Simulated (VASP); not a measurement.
Output of a VASP run:

### OUTCAR
```
 ion  position               nearest neighbor table
   1  0.000  0.000  0.000-   2 3.36   2 3.36   2 3.36   2 3.36   2 3.36   2 3.36   2 3.36   2 3.36
  LATTYP: Found a simple cubic cell.
 ALAT       =     3.8816387332
 Subroutine PRICEL returns:
 Original cell was already a primitive cell.
 Subroutine GETGRP returns: Found 48 space group operations
The static configuration has the point symmetry O_h .
The dynamic configuration has the point symmetry O_h .
 Subroutine INISYM returns: Found 48 space group operations
 Subroutine IBZKPT returns following result:
 Found     20 irreducible k-points:

 Following reciprocal coordinates:
            Coordinates               Weight
  0.000000  0.000000  0.000000      1.000000
  0.142857  0.000000  0.000000      6.000000
  0.285714  0.000000  0.000000      6.000000
  0.428571  0.000000  0.000000      6.000000
  0.142857  0.142857  0.000000     12.000000
  0.285714  0.142857  0.000000     24.000000
  0.428571  0.142857  0.000000     24.000000
  0.285714  0.285714  0.000000     12.000000
  0.428571  0.285714  0.000000     24.000000
  0.428571  0.428571  0.000000     12.000000
  0.142857  0.142857  0.142857      8.000000
  0.285714  0.142857  0.142857     24.000000
  0.428571  0.142857  0.142857     24.000000
  0.285714  0.285714  0.142857     24.000000
  0.428571  0.285714  0.142857     48.000000
  0.428571  0.428571  0.142857     24.000000
  0.285714  0.285714  0.285714      8.000000
  0.428571  0.285714  0.285714     24.000000
  0.428571  0.428571  0.285714     24.000000
  0.428571  0.428571  0.428571      8.000000
   k-points           NKPTS =     20   k-points in BZ     NKDIM =     20   number of bands    NBANDS=     14
   number of dos      NEDOS =    301   number of ions     NIONS =      2
   total plane-waves  NPLWV =  27000
   dimension x,y,z NGX =    30 NGY =   30 NGZ =   30
   dimension x,y,z NGXF=    60 NGYF=   60 NGZF=   60
   ions per type =               1   1
   PREC   = accura    normal or accurate (medium, high low for compatibility)
   ISTART =      0    job   : 0-new  1-cont  2-samecut
   ICHARG =      2    charge: 1-file 2-atom 10-const
   ISPIN  =      1    spin polarized calculation?
   LNONCOLLINEAR =      F non collinear calculations
   LSORBIT =      F    spin-orbit coupling
   INIWAV =      1    electr: 0-lowe 1-rand  2-diag
   ENCUT  =  520.0 eV  38.22 Ry    6.18 a.u.   7.22  7.22  7.22*2*pi/ulx,y,z
   NELM   =    100;   NELMIN=  2; NELMDL= -5     # of ELM steps
   EDIFF  = 0.1E-06   stopping-criterion for ELM
   LREAL  =      F    real-space projection
   NLSPLINE    = F    spline interpolate recip. space projectors
   LMAXMIX     =    4 max onsite mixed and CHGCAR
   VOSKOWN=      0    Vosko Wilk Nusair interpolation
   EDIFFG = 0.1E-05   stopping-criterion for IOM
   NSW    =      0    number of steps for IOM
   NBLOCK =      1;   KBLOCK =      1    inner block; outer block
   IBRION =     -1    ionic relax: 0-MD 1-quasi-New 2-CG
   NFREE  =      0    steps in history (QN), initial steepest desc. (CG)
   ISIF   =      2    stress and relaxation
   ISYM   =      2    0-nonsym 1-usesym 2-fastsym
   TEIN   =    0.0    initial temperature
   TEBEG  =    0.0;   TEEND  =   0.0 temperature during run
   SMASS  =  -3.00    Nose mass-parameter (am)
   PSTRESS=    0.0 pullay stress
   NELECT =      20.0000    total number of electrons
   EFERMI =   0.00;   METHOD = LEGACY
   ISMEAR =     0;   SIGMA  =   0.05  broadening in eV -4-tet -1-fermi 0-gaus
   IALGO  =     38    algorithm
   LDIAG  =      T    sub-space diagonalisation (order eigenvalues)
   IMIX   =      4    mixing-type and parameters
     AMIX     =   0.40;   BMIX     =  1.00
     AMIX_MAG =   1.60;   BMIX_MAG =  1.00
     AMIN     =   0.10
   GGA     = MK    functional components
   VOSKOWN =     0    Vosko Wilk Nusair interpolation
   LHFCALC =     F    Hartree Fock is set to
   LHFONE  =     F    Hartree Fock one center treatment
   AEXX    =    0.0000 exact exchange contribution
...
```

**OSZICAR**
```
       N       E                     dE             d eps       ncg     rms          rms(c)
DAV:   1     0.103378112888E+03    0.10338E+03   -0.98733E+03   576   0.124E+03
DAV:   2     0.263270255003E+01   -0.10075E+03   -0.97614E+02   722   0.251E+02
DAV:   3    -0.105609572491E+01   -0.36888E+01   -0.36826E+01   596   0.434E+01
DAV:   4    -0.107531260982E+01   -0.19217E-01   -0.19216E-01   680   0.387E+00
DAV:   5    -0.107548282345E+01   -0.17021E-03   -0.17021E-03   638   0.354E-01    0.318E+00
DAV:   6    -0.876494901184E+00    0.19899E+00   -0.36550E-01   608   0.361E+00    0.190E+00
DAV:   7    -0.859819099999E+00    0.16676E-01   -0.12113E-01   596   0.183E+00    0.948E-01
DAV:   8    -0.860990382126E+00   -0.11713E-02   -0.14768E-02   590   0.944E-01    0.136E-01
DAV:   9    -0.860783948337E+00    0.20643E-03   -0.98491E-04   662   0.220E-01    0.565E-02
DAV:  10    -0.860891861241E+00   -0.10791E-03   -0.31403E-04   584   0.113E-01    0.167E-02
DAV:  11    -0.860891745813E+00    0.11543E-06   -0.42348E-05   596   0.514E-02    0.711E-03
DAV:  12    -0.860892230721E+00   -0.48491E-06   -0.35714E-06   626   0.130E-02    0.159E-03
DAV:  13    -0.860892291309E+00   -0.60588E-07   -0.25036E-07   644   0.401E-03
   1 F= -.86089229E+00 E0= -.86089229E+00  d E =-.221624E-13
```

**OUTCAR**
```
------------------------ aborting loop because EDIFF is reached ----------------------------------------
  FORCE on cell =-STRESS in cart. coord.  units (eV):
  Direction    XX          YY          ZZ          XY          YZ          ZX
  --------------------------------------------------------------------------------------
  Total        0.6553905      0.6553905      0.6553905      0.0000000      0.0000000     -0.0000000
  in kB       17.9541735     17.9541735     17.9541735      0.0000000      0.0000000     -0.0000000
  external PRESSURE =      17.9541735 kB  Pullay stress =       0.0000000 kB
  volume of cell :       58.49
      direct lattice vectors                 reciprocal lattice vectors
     3.881638733  0.000000000  0.000000000     0.257623151  0.000000000  0.000000000
     0.000000000  3.881638733  0.000000000     0.000000000  0.257623151  0.000000000
     0.000000000  0.000000000  3.881638733     0.000000000  0.000000000  0.257623151
  FREE ENERGIE OF THE ION-ELECTRON SYSTEM (eV)
  ---------------------------------------------------
  free  energy   TOTEN  =        -0.8608922913 eV

  energy  without entropy=       -0.8608922913  energy(sigma->0) =       -0.86089229
```
(Selected blocks of OUTCAR.)

### POSCAR
```
TlBr
1
    3.8816387332     0.0000000000     0.0000000000
    0.0000000000     3.8816387332     0.0000000000
    0.0000000000     0.0000000000     3.8816387332
Tl Br
1 1
Direct
  0.0000000000   0.0000000000   0.0000000000
  0.5000000000   0.5000000000   0.5000000000
```

Q: Write an INCAR and KPOINTS that could have produced this output.

A: This is not unique; one that fits is the input of the run itself, optB86b-vdW, plane waves, VASP's PBE PAW potentials (set 64).

**INCAR**
```
LWAVE  =  F
SIGMA  =  0.05   # width (eV)
LMAXMIX  =  4
EDIFF  =  1E-7   # SCF stop (eV)
PARAM1  =  0.1234
LCHARG  =  F
SYSTEM  =  TlBr
ALGO  =  Normal   # blocked Davidson
NELM  =  100   # most electronic steps
PARAM2  =  1.0
PREC  =  Accurate
LASPH  =  T   # aspherical one-centre terms
LREAL  =  F   # projection in real space or not
ISIF  =  2   # forces and stress, cell fixed
GGA  =  MK
ISMEAR  =  0   # Gaussian
AGGAC  =  0.0
ENCUT  =  520
LUSE_VDW  =  T
```

### KPOINTS
```
Automatic mesh
0
G
 7 7 7
```

POTCAR, in this order: Tl_d Br (PBE.64 set). Program: vasp_std.

The compound is TlBr in the CsCl type structure. This cell is one point of a volume scan, at 0.94 of the reference volume.
